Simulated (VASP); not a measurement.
All values below come from PBE GGA with D3 dispersion (Becke-Johnson damping), VASP's PBE PAW potentials (set 64) (plane waves; VASP 6.6.1).

VASP input:

**INCAR**
```
LREAL = .FALSE.   # projection in real space or not
NELM = 100   # most electronic steps
IVDW = 12   # D3, Becke-Johnson
LWAVE = .FALSE.
LASPH = .TRUE.
NEDOS = 601   # DOS grid
LCHARG = .TRUE.
ALGO = Normal   # blocked Davidson
PREC = Accurate
ISMEAR = -5   # tetrahedra, Bloechl
GGA = PE
LMAXMIX = 4
SYSTEM = AgSbTe2
ENCUT = 400
EDIFF = 1E-7   # SCF stop (eV)
LORBIT = 11   # lm-projected
ISIF = 2
```

File KPOINTS:
```
Automatic mesh
0
Gamma
9 9 9
0 0 0
```

### POSCAR
```
AgSbTe2
1
    2.1494853742     1.2410063570     6.7802946626
   -2.1494853742     1.2410063570     6.7802946626
   -0.0000000000    -2.4820117453     6.7802946684
Te Ag Sb
2 1 1
Direct
  0.2448841556   0.2448841556   0.2448841556
  0.7551158444   0.7551158444   0.7551158444
  0.5000000000   0.5000000000   0.5000000000
  0.0000000000   0.0000000000   0.0000000000
```

POTCAR, in this order: Te Ag Sb (PBE.64 set). Program: vasp_std.

Unless said otherwise, spin-orbit coupling is left out, though it shifts the bands of the heavy elements here.

### Question
Estimate the energy per atom (σ→0), dispersion energy, band gap (on the k-mesh).

### Answer

```
Property                                                     Value
------------------------  ----------------------------------------
energy per atom (σ→0)                               -3.854 eV/atom
dispersion energy                                        -1.973 eV
band gap (on the k-mesh)  none (metal, semimetal or under 0.01 eV)
```

**OSZICAR**
```
...
DAV:  12    -0.134439590634E+02   -0.96653E-05   -0.90900E-06  3550   0.223E-02    0.772E-03
DAV:  13    -0.134439669018E+02   -0.78384E-05   -0.10250E-06  3464   0.694E-03    0.178E-03
DAV:  14    -0.134439646579E+02    0.22439E-05   -0.15659E-07  1896   0.387E-03    0.823E-04
DAV:  15    -0.134439632433E+02    0.14146E-05   -0.22163E-08  1678   0.107E-03    0.374E-04
DAV:  16    -0.134439637655E+02   -0.52219E-06   -0.73743E-09  1648   0.691E-04    0.197E-04
DAV:  17    -0.134439638898E+02   -0.12434E-06   -0.14059E-09  1630   0.449E-04    0.737E-05
DAV:  18    -0.134439639269E+02   -0.37078E-07   -0.23504E-10  1618   0.116E-04
   1 F= -.15417061E+02 E0= -.15417061E+02  d E =0.000000E+00
```

The structure comes from a measured AgSbTe2 entry (R-3m) of the Crystallography Open Database, whose conditions weren't checked. It was relaxed first.
